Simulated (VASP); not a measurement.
Method: LDA (Ceperley-Alder, Perdew-Zunger), VASP's LDA PAW potentials (set 64) (plane waves; VASP).

Input for VASP

INCAR:
```
! general
SYSTEM  = SrVO3
PREC    = Accurate
ENCUT   = 520   ! plane-wave cut-off (eV)
LREAL   = F   ! projection in real space or not
LASPH   = T   ! aspherical one-centre terms
ICHARG  = 11

! electronic loop
EDIFF   = 1E-7   ! SCF stop (eV)
NELM    = 100   ! most electronic steps
ALGO    = Normal   ! blocked Davidson
LMAXMIX = 4   ! l cut-off of mixed one-centre charges

! smearing
ISMEAR  = 0   ! Gaussian
SIGMA   = 0.05   ! width (eV)

! output
LWAVE   = F
LCHARG  = F
LORBIT  = 11   ! lm-projected
```

KPOINTS:
```
k-points along high-symmetry lines
15
Line-mode
Reciprocal
  0.000000   0.000000   0.000000 ! GAMMA
  0.000000   0.500000   0.000000 ! X

  0.000000   0.500000   0.000000 ! X
  0.500000   0.500000   0.000000 ! M

  0.500000   0.500000   0.000000 ! M
  0.000000   0.000000   0.000000 ! GAMMA

  0.000000   0.000000   0.000000 ! GAMMA
  0.500000   0.500000   0.500000 ! R

  0.500000   0.500000   0.500000 ! R
  0.000000   0.500000   0.000000 ! X

  0.500000   0.500000   0.500000 ! R
  0.500000   0.500000   0.000000 ! M
```

File POSCAR:
```
SrVO3
1
    3.7813018727     0.0000000000     0.0000000000
    0.0000000000     3.7813018727     0.0000000000
    0.0000000000     0.0000000000     3.7813018727
Sr V O
1 1 3
Direct
  0.0000000000   0.0000000000   0.0000000000
  0.5000000000   0.5000000000   0.5000000000
  0.5000000000   0.0000000000   0.5000000000
  0.0000000000   0.5000000000   0.5000000000
  0.5000000000   0.5000000000   0.0000000000
```

POTCAR, in this order: Sr_sv V_sv O (LDA.64 set). Program: vasp_std. Read from the step before: CHGCAR.

Output of the run:

**OSZICAR**
```
       N       E                     dE             d eps       ncg     rms          rms(c)
DAV:   1     0.417527870971E+03    0.41753E+03   -0.24540E+04  4328   0.181E+03
DAV:   2    -0.131844815785E+02   -0.43071E+03   -0.42602E+03  5080   0.491E+02
DAV:   3    -0.417946883553E+02   -0.28610E+02   -0.27779E+02  5240   0.121E+02
DAV:   4    -0.426181041286E+02   -0.82342E+00   -0.82323E+00  6600   0.191E+01
DAV:   5    -0.426328673548E+02   -0.14763E-01   -0.14763E-01  5328   0.199E+00
DAV:   6    -0.426333446813E+02   -0.47733E-03   -0.47733E-03  5896   0.263E-01
DAV:   7    -0.426333513764E+02   -0.66950E-05   -0.66956E-05  5608   0.295E-02
DAV:   8    -0.426333514465E+02   -0.70167E-07   -0.69663E-07  4776   0.333E-03
   1 F= -.42633351E+02 E0= -.42632458E+02  d E =-.178608E-02
```

OUTCAR:
```
 val. band max:        5.7801686086   @ k =   0.0714   0.0714   0.0714

 cond. band min:       5.8079018376   @ k =   0.0000   0.1071   0.0000



 k-point     1 :       0.0000    0.0000    0.0000
  band No.  band energies     occupation
      1     -58.4916      2.00000
      2     -32.7922      2.00000
      3     -32.7922      2.00000
      4     -32.7922      2.00000
      5     -27.6946      2.00000
      6     -13.2340      2.00000
      7     -11.9508      2.00000
      8     -11.9508      2.00000
      9      -9.8371      2.00000
     10      -9.8371      2.00000
     11      -9.8371      2.00000
     12       1.1755      2.00000
     13       1.1755      2.00000
     14       1.1755      2.00000
     15       3.0871      2.00000
     16       3.0871      2.00000
     17       3.0871      2.00000
     18       4.0439      2.00000
     19       4.0439      2.00000
     20       4.0439      2.00000
     21       5.4657      2.00000
     22       5.4657      2.00000
     23       5.4657      2.00000
     24       7.9882      0.00000

 k-point     2 :       0.0000    0.0357    0.0000
  band No.  band energies     occupation
      1     -58.4916      2.00000
      2     -32.7927      2.00000
      3     -32.7921      2.00000
      4     -32.7921      2.00000
      5     -27.6941      2.00000
      6     -13.2344      2.00000
      7     -11.9545      2.00000
      8     -11.9501      2.00000
      9      -9.8361      2.00000
     10      -9.8361      2.00000
     11      -9.8247      2.00000
     12       1.1546      2.00000
     13       1.1739      2.00000
     14       1.1739      2.00000
     15       3.0621      2.00000
     16       3.0621      2.00000
     17       3.0721      2.00000
     18       3.9931      2.00000
     19       4.0273      2.00000
     20       4.0273      2.00000
     21       5.4675      2.00000
     22       5.5097      2.00000
     23       5.5097      2.00000
     24       7.9897      0.00000

...
```

The density is held fixed in this step, so its total energy and stress have no physical meaning. The occupations come from filling the levels at the k-points of the path alone, not on a uniform mesh, so they and the Fermi level are not those of the crystal. The "val. band max" and "cond. band min" lines only mark the levels on either side of that filling and are no band gap.

The compound is SrVO3 in the cubic perovskite structure. It was relaxed first. The run is not spin-polarised, so no magnetic state was tried. The electron count is odd and the run is not spin-polarised, which forces a metal.
